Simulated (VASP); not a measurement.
Input for VASP

POSCAR:
```
SiMo3
1
    4.8897000000     0.0000000000     0.0000000000
    0.0000000000     4.8897000000     0.0000000000
    0.0000000000     0.0000000000     4.8897000000
Si Mo
2 6
Direct
  0.5000000000   0.5000000000   0.5000000000
  0.0000000000   0.0000000000   0.0000000000
  0.0000000000   0.5000000000   0.2500000000
  0.0000000000   0.5000000000   0.7500000000
  0.2500000000   0.0000000000   0.5000000000
  0.7500000000   0.0000000000   0.5000000000
  0.5000000000   0.2500000000   0.0000000000
  0.5000000000   0.7500000000   0.0000000000
```

**INCAR**
```
LCHARG  =  .FALSE.
LNONCOLLINEAR  =  .TRUE.
ISMEAR  =  -1
ALGO  =  Normal   # blocked Davidson
LWAVE  =  .FALSE.
ISIF  =  2
LASPH  =  .TRUE.   # aspherical one-centre terms
LMAXMIX  =  4
NELM  =  100   # most electronic steps
SIGMA  =  0.136
LSORBIT  =  .TRUE.
LORBIT  =  11   # lm-projected
GGA  =  PE
ENCUT  =  300   # plane-wave cut-off (eV)
EDIFF  =  1E-6
MAGMOM  =  0.0 0.0 0.0 0.0 0.0 0.0 0.0 0.0 0.0 0.0 0.0 0.0 0.0 0.0 0.0 0.0 0.0 0.0 0.0 0.0 0.0 0.0 0.0 0.0
PREC  =  Accurate
LREAL  =  .FALSE.
GGA_COMPAT  =  .FALSE.
SYSTEM  =  SiMo3
```

File KPOINTS:
```
Automatic mesh
0
Gamma
5 5 5
0 0 0
```

POTCAR, in this order: Si Mo_sv (PBE.64 set). Program: vasp_ncl.

**Question.** Write an equivalent input for Quantum ESPRESSO's pw.x.

**Answer.** One equivalent input (not run):
```
&CONTROL
  calculation = 'scf'
  pseudo_dir = './pseudo'
  outdir = './out'
  tprnfor = .true.
  tstress = .true.
/
&SYSTEM
  ibrav = 0
  nat = 8
  ntyp = 2
  ecutwfc = 80
  occupations = 'smearing'
  smearing = 'fermi-dirac'
  degauss = 0.009996
  input_dft = 'pbe'
  noncolin = .true.
  lspinorb = .true.
/
&ELECTRONS
  conv_thr = 7.3e-08
  electron_maxstep = 100
/
ATOMIC_SPECIES
  Si 28.085 Si.upf
  Mo 95.950 Mo.upf
CELL_PARAMETERS angstrom
     4.8897000    0.0000000    0.0000000
     0.0000000    4.8897000    0.0000000
     0.0000000    0.0000000    4.8897000
ATOMIC_POSITIONS crystal
  Si   0.5000000  0.5000000  0.5000000
  Si   0.0000000  0.0000000  0.0000000
  Mo   0.0000000  0.5000000  0.2500000
  Mo   0.0000000  0.5000000  0.7500000
  Mo   0.2500000  0.0000000  0.5000000
  Mo   0.7500000  0.0000000  0.5000000
  Mo   0.5000000  0.2500000  0.0000000
  Mo   0.5000000  0.7500000  0.0000000
K_POINTS automatic
  5 5 5 0 0 0
```
Limits of the translation: the potentials are each code's own (VASP's PAW set, PseudoDojo norm-conserving files, fully relativistic, in pw.x), so ENCUT and ecutwfc are chosen apart and not converted; conv_thr bounds pw.x's estimated SCF error, while EDIFF bounds the energy change between steps.

The structure comes from a computed database's SiMo3 entry (Pm-3n); how it stands against other phases isn't given here. The cell was not relaxed at this level. The run is one of a series of settings (GGA_COMPAT = .FALSE., LNONCOLLINEAR = .TRUE., LSORBIT = .TRUE., MAGMOM = 0.0 0.0 0.0 0.0 0.0 0.0 0.0 0.0 0.0 0.0 0.0 0.0 0.0 0.0 0.0 0.0 0.0 0.0 0.0 0.0 0.0 0.0 0.0 0.0, program vasp_ncl against the base run), some of them coarse on purpose.
